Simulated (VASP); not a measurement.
OSZICAR of a VASP run for the elastic constants of Ga (alpha) by finite differences (IBRION = 6), which steps through displaced atoms and strained cells:

### OSZICAR
```
...
DAV:   3    -0.116144332483E+02    0.35843E-01   -0.56822E-02  6272   0.473E+00    0.956E-02
DAV:   4    -0.116155307041E+02   -0.10975E-02   -0.17626E-02  5863   0.202E+00    0.736E-02
DAV:   5    -0.116153277918E+02    0.20291E-03   -0.37382E-03  6440   0.107E+00    0.458E-02
DAV:   6    -0.116151682246E+02    0.15957E-03   -0.44878E-04  6377   0.105E+00    0.110E-02
DAV:   7    -0.116151060885E+02    0.62136E-04   -0.19664E-04 10091   0.263E-01    0.430E-03
DAV:   8    -0.116150659437E+02    0.40145E-04   -0.43210E-05  6156   0.107E-01    0.179E-03
DAV:   9    -0.116150546837E+02    0.11260E-04   -0.33467E-06  6360   0.369E-02    0.778E-04
DAV:  10    -0.116150505162E+02    0.41675E-05   -0.66367E-07  5820   0.289E-02    0.281E-04
DAV:  11    -0.116150489482E+02    0.15681E-05   -0.15106E-07  3275   0.107E-02    0.146E-04
DAV:  12    -0.116150484212E+02    0.52692E-06   -0.61743E-08  3218   0.482E-03    0.938E-05
DAV:  13    -0.116150485054E+02   -0.84123E-07   -0.20968E-08  3162   0.355E-03
  10 F= -.11615049E+02 E0= -.11614988E+02  d E =-.181870E-03
       N       E                     dE             d eps       ncg     rms          rms(c)
DAV:   1    -0.118145336009E+02   -0.19949E+00   -0.26286E+00  6840   0.124E+01    0.266E+00
DAV:   2    -0.116831852557E+02    0.13135E+00   -0.17495E-01  6262   0.690E+00    0.162E+00
DAV:   3    -0.116128519726E+02    0.70333E-01   -0.14389E-01  6360   0.599E+00    0.153E-01
DAV:   4    -0.116149858573E+02   -0.21339E-02   -0.35271E-02  5896   0.265E+00    0.114E-01
DAV:   5    -0.116150947596E+02   -0.10890E-03   -0.58573E-03  6431   0.147E+00    0.679E-02
DAV:   6    -0.116150243542E+02    0.70405E-04   -0.66602E-04  6338   0.120E+00    0.137E-02
DAV:   7    -0.116150441145E+02   -0.19760E-04   -0.26285E-04  9523   0.274E-01    0.690E-03
DAV:   8    -0.116150482920E+02   -0.41775E-05   -0.53417E-05  6198   0.102E-01    0.299E-03
DAV:   9    -0.116150483741E+02   -0.82084E-07   -0.36387E-06  6361   0.770E-02    0.101E-03
DAV:  10    -0.116150484181E+02   -0.43958E-07   -0.82316E-07  6796   0.260E-02
  11 F= -.11615048E+02 E0= -.11614988E+02  d E =-.181834E-03
       N       E                     dE             d eps       ncg     rms          rms(c)
DAV:   1    -0.117129611123E+02   -0.97913E-01   -0.17356E+00  6510   0.967E+00    0.182E+00
DAV:   2    -0.116549284500E+02    0.58033E-01   -0.10217E-01  5982   0.518E+00    0.112E+00
DAV:   3    -0.116146633499E+02    0.40265E-01   -0.61910E-02  7012   0.363E+00    0.845E-02
DAV:   4    -0.116163126975E+02   -0.16493E-02   -0.20290E-02  5855   0.145E+00    0.701E-02
DAV:   5    -0.116159180259E+02    0.39467E-03   -0.94789E-04  7301   0.276E-01    0.158E-02
DAV:   6    -0.116158653950E+02    0.52631E-04   -0.13316E-04  6093   0.879E-02    0.118E-02
DAV:   7    -0.116158297712E+02    0.35624E-04   -0.19178E-05  6599   0.448E-02    0.162E-03
DAV:   8    -0.116158222611E+02    0.75102E-05   -0.36573E-06  6066   0.173E-02    0.894E-04
DAV:   9    -0.116158151922E+02    0.70689E-05   -0.27053E-07  4886   0.644E-03    0.347E-04
DAV:  10    -0.116158146423E+02    0.54984E-06   -0.92807E-08  3253   0.305E-03    0.290E-04
DAV:  11    -0.116158145735E+02    0.68805E-07   -0.19316E-08  3239   0.157E-03
  12 F= -.11615815E+02 E0= -.11615860E+02  d E =0.135647E-03
       N       E                     dE             d eps       ncg     rms          rms(c)
DAV:   1    -0.118150747571E+02   -0.19926E+00   -0.25699E+00  6908   0.122E+01    0.266E+00
DAV:   2    -0.116857969697E+02    0.12928E+00   -0.15512E-01  6157   0.624E+00    0.162E+00
DAV:   3    -0.116130774865E+02    0.72719E-01   -0.12014E-01  6793   0.497E+00    0.125E-01
DAV:   4    -0.116158355754E+02   -0.27581E-02   -0.35310E-02  5785   0.203E+00    0.969E-02
DAV:   5    -0.116158152135E+02    0.20362E-04   -0.15938E-03  6941   0.387E-01    0.248E-02
DAV:   6    -0.116158141734E+02    0.10400E-05   -0.10213E-04  6552   0.881E-02    0.816E-03
DAV:   7    -0.116158143186E+02   -0.14520E-06   -0.14949E-05  6627   0.507E-02    0.169E-03
DAV:   8    -0.116158144620E+02   -0.14339E-06   -0.15551E-06  6276   0.120E-02    0.115E-03
DAV:   9    -0.116158144821E+02   -0.20111E-07   -0.14009E-07  3861   0.612E-03
  13 F= -.11615814E+02 E0= -.11615860E+02  d E =0.135641E-03
       N       E                     dE             d eps       ncg     rms          rms(c)
DAV:   1    -0.116637264716E+02   -0.47912E-01   -0.15879E+00 12081   0.100E+01    0.134E+00
DAV:   2    -0.116338457660E+02    0.29881E-01   -0.71206E-02  9919   0.382E+00    0.814E-01
DAV:   3    -0.116162846655E+02    0.17561E-01   -0.38162E-02 13350   0.250E+00    0.658E-02
DAV:   4    -0.116172202443E+02   -0.93558E-03   -0.11515E-02  9722   0.125E+00    0.505E-02
DAV:   5    -0.116172349870E+02   -0.14743E-04   -0.48875E-04 11992   0.354E-01    0.141E-02
DAV:   6    -0.116172369187E+02   -0.19317E-05   -0.65508E-05 10589   0.305E-01    0.372E-03
DAV:   7    -0.116172392567E+02   -0.23379E-05   -0.25096E-05 12242   0.526E-02    0.210E-03
DAV:   8    -0.116172393515E+02   -0.94795E-07   -0.17208E-06 10708   0.347E-02    0.744E-04
DAV:   9    -0.116172393596E+02   -0.80981E-08   -0.33521E-07  7392   0.234E-02
  14 F= -.11617239E+02 E0= -.11617167E+02  d E =-.216212E-03
       N       E                     dE             d eps       ncg     rms          rms(c)
DAV:   1    -0.116112261472E+02    0.60132E-02   -0.23516E+00  9550   0.916E+00    0.697E-02
DAV:   2    -0.116171917230E+02   -0.59656E-02   -0.60657E-02 14058   0.193E+00    0.456E-02
DAV:   3    -0.116172375663E+02   -0.45843E-04   -0.77837E-04 11585   0.480E-01    0.251E-02
DAV:   4    -0.116172358457E+02    0.17206E-05   -0.12998E-04 10868   0.415E-01    0.612E-03
DAV:   5    -0.116172377452E+02   -0.18995E-05   -0.33706E-05 10712   0.160E-01    0.204E-03
DAV:   6    -0.116172393925E+02   -0.16473E-05   -0.17383E-05 12545   0.378E-02    0.123E-03
DAV:   7    -0.116172394050E+02   -0.12442E-07   -0.65441E-07  9665   0.134E-02
  15 F= -.11617239E+02 E0= -.11617167E+02  d E =-.216108E-03
       N       E                     dE             d eps       ncg     rms          rms(c)
DAV:   1    -0.116127681166E+02    0.44713E-02   -0.16905E+00  5610   0.808E+00    0.470E-02
DAV:   2    -0.116168810298E+02   -0.41129E-02   -0.41720E-02  8555   0.178E+00    0.340E-02
DAV:   3    -0.116169134684E+02   -0.32439E-04   -0.78709E-04  6100   0.585E-01    0.208E-02
DAV:   4    -0.116168768319E+02    0.36637E-04   -0.10998E-04  6563   0.361E-01    0.614E-03
DAV:   5    -0.116168628675E+02    0.13964E-04   -0.40493E-05  6232   0.121E-01    0.234E-03
DAV:   6    -0.116168563001E+02    0.65674E-05   -0.13075E-05  7078   0.453E-02    0.138E-03
DAV:   7    -0.116168526378E+02    0.36623E-05   -0.17295E-06  5934   0.382E-02    0.511E-04
DAV:   8    -0.116168517616E+02    0.87619E-06   -0.57640E-07  5634   0.106E-02    0.354E-04
DAV:   9    -0.116168504325E+02    0.13291E-05   -0.90073E-08  3316   0.804E-03    0.115E-04
DAV:  10    -0.116168499370E+02    0.49549E-06   -0.41353E-08  3225   0.307E-03    0.732E-05
DAV:  11    -0.116168499536E+02   -0.16589E-07   -0.28563E-08  3029   0.295E-03
  16 F= -.11616850E+02 E0= -.11616810E+02  d E =-.118654E-03
       N       E                     dE             d eps       ncg     rms          rms(c)
DAV:   1    -0.116095265932E+02    0.73233E-02   -0.29134E+00  5603   0.105E+01    0.716E-02
DAV:   2    -0.116168190146E+02   -0.72924E-02   -0.73227E-02  8471   0.216E+00    0.485E-02
DAV:   3    -0.116168785640E+02   -0.59549E-04   -0.89587E-04  6497   0.441E-01    0.306E-02
DAV:   4    -0.116168786128E+02   -0.48878E-07   -0.17247E-04  6471   0.382E-01    0.985E-03
DAV:   5    -0.116168796046E+02   -0.99179E-06   -0.41321E-05  6093   0.231E-01    0.302E-03
DAV:   6    -0.116168817523E+02   -0.21477E-05   -0.23079E-05  9797   0.666E-02    0.179E-03
DAV:   7    -0.116168821636E+02   -0.41121E-06   -0.49248E-06  5820   0.353E-02    0.106E-03
DAV:   8    -0.116168821593E+02    0.42710E-08   -0.37919E-07  5596   0.206E-02
  17 F= -.11616882E+02 E0= -.11616773E+02  d E =-.328725E-03
       N       E                     dE             d eps       ncg     rms          rms(c)
DAV:   1    -0.116129876332E+02    0.38945E-02   -0.16932E+00  5596   0.806E+00    0.511E-02
DAV:   2    -0.116169334647E+02   -0.39458E-02   -0.39845E-02  8471   0.179E+00    0.376E-02
DAV:   3    -0.116169976510E+02   -0.64186E-04   -0.89602E-04  6248   0.628E-01    0.231E-02
DAV:   4    -0.116169985503E+02   -0.89930E-06   -0.11734E-04  6353   0.400E-01    0.843E-03
DAV:   5    -0.116170016040E+02   -0.30537E-05   -0.45355E-05  6574   0.138E-01    0.216E-03
DAV:   6    -0.116170030107E+02   -0.14067E-05   -0.14373E-05  7998   0.336E-02    0.129E-03
DAV:   7    -0.116170030313E+02   -0.20678E-07   -0.45953E-07  5334   0.187E-02
  18 F= -.11617003E+02 E0= -.11616891E+02  d E =-.335282E-03
       N       E                     dE             d eps       ncg     rms          rms(c)
DAV:   1    -0.116096738785E+02    0.73291E-02   -0.29027E+00  5561   0.105E+01    0.658E-02
DAV:   2    -0.116170726901E+02   -0.73988E-02   -0.74846E-02  8328   0.228E+00    0.460E-02
DAV:   3    -0.116171752844E+02   -0.10259E-03   -0.13479E-03  6333   0.599E-01    0.282E-02
DAV:   4    -0.116171766761E+02   -0.13917E-05   -0.17533E-04  6389   0.484E-01    0.118E-02
DAV:   5    -0.116171782556E+02   -0.15796E-05   -0.52077E-05  7212   0.215E-01    0.327E-03
DAV:   6    -0.116171799327E+02   -0.16770E-05   -0.20280E-05  9748   0.843E-02    0.162E-03
DAV:   7    -0.116171804601E+02   -0.52743E-06   -0.56256E-06  5842   0.325E-02    0.994E-04
DAV:   8    -0.116171804978E+02   -0.37722E-07   -0.88122E-07  5652   0.176E-02
  19 F= -.11617180E+02 E0= -.11617126E+02  d E =-.162425E-03
```

Q: Which electronic solver shows in the log?

A: It is blocked Davidson (ALGO = Normal, or the opening steps of other solvers). The INCAR had ALGO = Normal.

Q: Can the final energy be trusted as converged?

A: Self-consistency was reached, but the last energy belongs to a distorted cell of the finite-difference series, not to relaxed Ga. It stopped with EDIFF = 1E-7, NELM = 100 (PBE GGA, plane waves, VASP's PBE PAW potentials (set 64)).

The crystal is elemental Ga in the alpha structure. It was relaxed first.
